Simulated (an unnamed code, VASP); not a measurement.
## WSeS (2H-WSSe 3 layers, 2H (AA')) in two plane-wave programs

One calculation is typed for both programs; each brings its own data sets. How far apart do they land? Of the first pair: The structure shown is the start of the unnamed-code relaxation below; VASP solves that cell, so the two are compared at the walk's first step.

Calculated with the unnamed code; plane waves, with VASP 6.6.1 beside it; PBE with D3(BJ).

**1. The structure**

The cell holds 9 atoms: 3 Se, 3 W and 3 S. Its edges and angles: a = 3.250 Å, b = 3.250 Å, c = 64.814 Å, α = 90.0°, β = 90.0°, γ = 120.0°. Vacuum lies along c.

**2. The unnamed code: relaxation, PBE with D3(BJ)**

The unnamed code runs on its default PAW (the set named soft_2) files.

The two programs are compared at the cell with which this relaxation starts, whose forces are those of its first step.

input.yaml reads:

```yaml
crystal:
  lattice:
    - [3.25, 0.0, 0.0]
    - [-1.625, 2.8145825623, 0.0]
    - [0.0, 0.0, 64.8144384241]
  atoms:
    - { symbol: Se, position: [0.3333333333, 0.6666666667, 0.3695164316] }
    - { symbol: W, position: [0.0, 0.0, 0.3989962817] }
    - { symbol: S, position: [0.3333333333, 0.6666666667, 0.4251338664] }
    - { symbol: Se, position: [0.0, 0.0, 0.4721912825] }
    - { symbol: W, position: [0.3333333333, 0.6666666667, 0.5016711327] }
    - { symbol: S, position: [0.0, 0.0, 0.5278087175] }
    - { symbol: Se, position: [0.3333333333, 0.6666666667, 0.5748661336] }
    - { symbol: W, position: [0.0, 0.0, 0.6043459838] }
    - { symbol: S, position: [0.3333333333, 0.6666666667, 0.6304835684] }
  periodic: [true, true, false]
kpoints:
  mp_grid: { grid: [12, 12, 1] }
hamiltonian:
  xc: pbe
  dispersion: d3bj
scf:
  occupations: { method: fermi_dirac, width: 0.05 }
  convergence: { dr2_threshold: 1.0e-09 }
relax:
  f_tol: 0.004
  max_steps: 90
  cell: {}
output:
  write_potential: true
  write_density: true
  volumetric_format: npy
```

Launch:

```sh
$ dft run input.yaml --threads 4 --pin off --max-ram 8192MiB --backend cpu --events-out ev --progress --plain --runs-dir out
```

Numbers of over 12 decimals in the logs are rounded to 6 here.

What it wrote:

```text
Warning: relax.cell: scf.convergence.dr2_threshold = 1e-9 eV is looser than the 1.24242981406e-10 eV advised for a relaxation that steers and ends on the stress (1e-10 eV for each atom of the cell: 9, times the square of relax.cell.stress_2d_tol = 0.05 N/m over 26.9 Å (the atoms' height at the walk's start and 5 Å past either face), 1.858e-2 GPa, over a crystal's default 0.05). What an SCF threshold leaves in a stress goes as its square root, and in the free energy as the threshold itself, and one threshold admits the most on a small cell: [figures from the program's tests cut] Set scf.convergence.dr2_threshold to 1.24242981406e-10 eV or tighter. [rest of the remark cut]
Engine: dft, x86_64-unknown-linux-gnu
Pseudopotentials: kind: paw
Pseudopotential: Se, paw, valence charge 16, recommended cutoff 420 eV (normal), Se.paw
Pseudopotential: W, paw, valence charge 14, recommended cutoff 420 eV (normal), W.paw
Pseudopotential: S, paw, valence charge 6, recommended cutoff 420 eV (normal), S.paw
Functional definition: PBE
  parameter kappa = 0.804
  parameter beta = 0.066725
  exchange = pbe_x(kappa = kappa, mu = beta*pi^2/3)
  correlation = pbe_c(beta = beta)
Crystal: 9 atoms, lattice volume = 592.883 Å³
Basis set: ecut = 420 eV, 11809 PW (Γ), exchange–correlation on 48×48×900 points (8 copies of the dense FFT grid, shifted against one another)
Bands: 65, of which v1, the nominal top of the filled ones, is band 54 counted from 1 (53 counted from 0)
Symmetry: 6 space group operations
Space group: P3m1 (ITA 156), of the structure as read, at distance tolerance 8.4e-5 Å
k-points: 19 of 144 (time reversal used)
Non-local potential: Se, projectors of the file, l = 0: 2, l = 1: 2, l = 2: 3, l = 3: 1
Non-local potential: W, projectors of the file, l = 0: 3, l = 1: 2, l = 2: 2, l = 3: 1
Non-local potential: S, projectors of the file, l = 0: 2, l = 1: 2, l = 2: 2
PAW form: soft (Blöchl's): semilocal exchange-correlation on the pseudo side does not see the compensation charge
PAW one-centre angular grid: Se, 590 points (default); XC on 64 Gauss nodes
PAW one-centre angular grid: W, 590 points (default); XC on 64 Gauss nodes
PAW one-centre angular grid: S, 110 points (default); XC on 64 Gauss nodes
Initial density: superposition of atomic densities (neutral atoms: chi_scale 0, normalization atom), corrected by the library's trained network
Initial wavefunctions: pseudopotential atomic-orbital guess
Functional: x = pbe(κ = 0.804, μ = 0.219515), c = pbe(β = 0.066725)
SCF iter   1: F=—  HF=-50275.962346 eV  |F-HF|=—  |Δ(HF+E_count)|=         —  Δρ=3.30e-3  dr2=2.61e-1  ethr=1.77e-3  ⟨swp⟩=11.1  Hψ=6530  notcnv=0
preconditioner: auto → Resta (q_TF=auto, 2.054 Å⁻¹)  ε∞=3.1  [insulator: Δε(μ)=0.520 eV  Ē_g=7.659 eV  σ=0.050 eV  W_gap=0.99  n_scr=42 (ndim 8)  ℏωp=11.2 eV  f_vac=0.684  D(μ)=0.01/eV (n_scr^D=0)  ε∞_Penn≈3.1  vacuum switching on, ρ_ref=4.3e-3 e/Å³]
SCF iter   2: F=—  HF=-50275.984701 eV  |F-HF|=—  |Δ(HF+E_count)|=   2.24e-2  Δρ=3.02e-3  dr2=5.35e-1  ethr=2.42e-4  ⟨swp⟩=4.2  Hψ=2421  notcnv=0  defer=57
SCF iter   3: F=—  HF=-50275.950108 eV  |F-HF|=—  |Δ(HF+E_count)|=   3.46e-2  Δρ=1.49e-3  dr2=1.21e-2  ethr=2.42e-4  ⟨swp⟩=3.9  Hψ=2249  notcnv=0  defer=49
SCF iter   4: F=—  HF=-50275.955428 eV  |F-HF|=—  |Δ(HF+E_count)|=   5.32e-3  Δρ=7.20e-4  dr2=2.19e-2  ethr=1.12e-5  ⟨swp⟩=3.5  Hψ=2686  notcnv=0  defer=34
SCF iter   5: F=—  HF=-50275.955644 eV  |F-HF|=—  |Δ(HF+E_count)|=   2.16e-4  Δρ=3.41e-4  dr2=3.52e-2  ethr=1.12e-5  ⟨swp⟩=2.6  Hψ=1606  notcnv=0  defer=34
SCF iter   6: F=—  HF=-50275.955127 eV  |F-HF|=—  |Δ(HF+E_count)|=   5.16e-4  Δρ=2.54e-4  dr2=5.20e-3  ethr=1.12e-5  ⟨swp⟩=2.7  Hψ=1622  notcnv=0  defer=33
SCF iter   7: F=—  HF=-50275.955103 eV  |F-HF|=—  |Δ(HF+E_count)|=   2.48e-5  Δρ=1.48e-4  dr2=4.01e-3  ethr=4.81e-6  ⟨swp⟩=1.9  Hψ=1646  notcnv=0  defer=30
SCF iter   8: F=—  HF=-50275.954950 eV  |F-HF|=—  |Δ(HF+E_count)|=   1.52e-4  Δρ=5.85e-5  dr2=1.09e-3  ethr=3.72e-6  ⟨swp⟩=1.6  Hψ=1270  notcnv=0  defer=30
SCF iter   9: F=—  HF=-50275.954909 eV  |F-HF|=—  |Δ(HF+E_count)|=   4.10e-5  Δρ=3.01e-5  dr2=7.16e-6  ethr=1.01e-6  ⟨swp⟩=2.1  Hψ=1453  notcnv=0  defer=30
SCF iter  10: F=—  HF=-50275.954675 eV  |F-HF|=—  |Δ(HF+E_count)|=   2.34e-4  Δρ=1.94e-5  dr2=6.85e-5  ethr=6.63e-9  ⟨swp⟩=3.5  Hψ=2756  notcnv=0  defer=30
[...]
SCF iter   6: F=-50277.575298 eV  HF=-50277.575298 eV  |F-HF|=3.49e-10  |Δ(HF+E_count)|=  6.55e-10  Δρ=1.17e-7  dr2=2.95e-10  ethr=1.00e-12  ⟨swp⟩=18.0  Hψ=10863  notcnv=0
SCF 8 converged in 6 iterations: F = -50277.575298 eV  dr2 = 2.95e-10
relax step   8: F+E_penalty+E_count = -50277.57529826 eV  Δ(F+E_penalty+E_count) = +6.171e-4 eV  max|allowed force component| = 2.968e-3 eV/Å  Δτ_max = 0.0000 Å  P = +0.024 N/m  Ω = 580.893 Å³  fix = [c, alpha, beta]  reactions: c +0.000 N/m  stress off target by 2.39e-2 N/m on what of the cell is left free  SCF on the basis re-selected at this cell (its energy is not comparable with the rows above)  (6 SCF iters)
basis re-selected at this cell: Δ(F+E_penalty+E_count) = +6.171e-4 eV, ΔP = +0.008 N/m vs the last step (what re-selecting the basis moved, of the pressure what is left beyond the Pulay correction that the steps carried, after the strain that the cell walked since its last selection, with what the two solves' SCF thresholds leave and, on support functions, any second-order correction that the steps lacked; it is no m [...]
WARN: The output density's exchange-correlation potential varies sharply where the density is thin. Do not read a vacuum level from v_tot or v_xc, or from such a field of the output density. On a cell that repeats whose density bears no net charge and no dipole along the vacuum's axis use v_es (v_loc + v_h of the components); under efield.dipole_correction with no amplitude use v_es + v_field, which holds any externa [...]
SCF converged after 6 iterations
Free energy (F): -50277.575298 eV
Harris-Foulkes:  -50277.575298 eV  (|F-HF|=3.49e-10)
Internal energy: -50277.574730 eV  (E = F + TS)
E sigma→0 (E₀):  -50277.575014 eV
Entropy (-TS):   -0.000568 eV (-0.063 meV/atom)
Fermi energy:    -4.513855 eV
--- Per-component energies (eV) ---
  E_band       = -3427.373764
  E_kinetic    = 2034.933157
  E_local      = -1205942.794658  (includes V_loc(G=0)·N_el)
  E_nonlocal   = -1699.059311
  E_hartree    = 601596.118160
  E_xc         = -1408.597729
  E_vxc        = -1278.492712  (∫ρ·V_xc dr)
  E_paw        = -33222.813823  (= ΣΔE_a)
  E_vpaw       = 265.801839  (= ΣTr[D̂ρ^β])
  E_aug_tail   = -0.001985  (compensation charges beyond the density's cutoff)
  E_ewald      = 588368.329082
  E_disp       = -3.687623  (pairwise vdW)
  E_smearing   = -0.000568  (= −TS)
  E_closure    = -0.000000  (closes the sum)
  Σ components = -50277.575298   (vs F -50277.575298, Δ=0.00e0)
--- Forces (eV/Å), atoms counted from 1 ---
  atom   1  Se     0.00000000    -0.00000000     0.00223417
  atom   2  W     -0.00000000     0.00000000     0.00049210
  atom   3  S      0.00000000    -0.00000000    -0.00187400
  atom   4  Se    -0.00000000     0.00000000     0.00209548
  atom   5  W      0.00000000    -0.00000000     0.00039677
  atom   6  S     -0.00000000     0.00000000    -0.00296703
  atom   7  Se     0.00000000    -0.00000000     0.00185695
  atom   8  W     -0.00000000     0.00000000    -0.00025392
  atom   9  S      0.00000000    -0.00000000    -0.00197574
  max |Σ_I F_I| component: 4.77e-6 eV/Å
--- 2D stress c σ (N/m, compression-positive) ---
        0.023877       0.000000      -0.000000
        0.000000       0.023877      -0.000000
       -0.000000      -0.000000       0.000000
  P = ½ c Tr σ = 0.0239 N/m
--- Band table (eV; the first three rows and the last of 19) ---
  k-point 0: bands = [... 50 lower, -5.9749, -5.7859, -5.2478, -4.6694, -3.0694, -3.0694, -2.8042, -2.8042, ... 7 higher]
  k-point 1: bands = [... 50 lower, -6.1233, -5.7756, -5.3141, -4.8039, -3.2309, -3.1245, -3.0303, -2.7757, ... 7 higher]
  k-point 2: bands = [... 50 lower, -6.3685, -6.1082, -5.6487, -5.1535, -3.7988, -3.2700, -3.2561, -2.8626, ... 7 higher]
  k-point 18: bands = [... 50 lower, -7.1356, -6.0404, -5.4322, -4.7787, -4.1977, -3.5791, -3.1494, -2.9342, ... 7 higher]
  the weakly bound empty levels are not read free of the cell's end (no_gap_told)
--- Relaxed structure (7 steps of the walk, 7 accepted, 1 SCFs on fresh bases) ---
  F+E_penalty+E_count = -50277.57529826 eV   max|allowed force component| = 2.968e-3 eV/Å   (the final SCF, on the basis selected at the relaxed cell)
  cell:  # Å, volume = 580.8929 Å³
    - [3.216969, -2.4448060241098715e-18, 0]
    - [-1.608484, 2.785977, 0]
    - [0, 0, 64.8144384241]
  atoms:
    - { symbol: Se, position: [0.333333, 0.666667, 0.378688] }
    - { symbol: W, position: [-9.178955832061473e-18, -2.17018904013385e-17, 0.405215] }
    - { symbol: S, position: [0.333333, 0.666667, 0.429007] }
    - { symbol: Se, position: [-4.101638386874144e-18, -2.17018904013385e-17, 0.474970] }
    - { symbol: W, position: [0.333333, 0.666667, 0.501469] }
    - { symbol: S, position: [3.774629423958137e-18, -2.17018904013385e-17, 0.525252] }
    - { symbol: Se, position: [0.333333, 0.666667, 0.571190] }
    - { symbol: W, position: [9.806510055249284e-18, -2.17018904013385e-17, 0.597702] }
    - { symbol: S, position: [0.333333, 0.666667, 0.621521] }
```

Wall time 19 min (4 threads of Intel Xeon at 2.50GHz (Skylake/Cascade Lake), shared host); peak memory 1.6 GiB.

(Continued in part 2 of 2.)

[Lines on the potential files, build, host, timing and source positions are cut from VASP's logs without a mark.]

[Logs are printed without paths, hosts, clocks, repeated set-up lines and the standing remarks that a program may print on its own settings, such as how far it seeks lower states.]

[Hosts, paths, dates, database ids (printed as entryN), source tags and the programs' standing remarks are cut or masked in the printed files.]

[VASP runs that did not converge can be left out without a line of their own.]
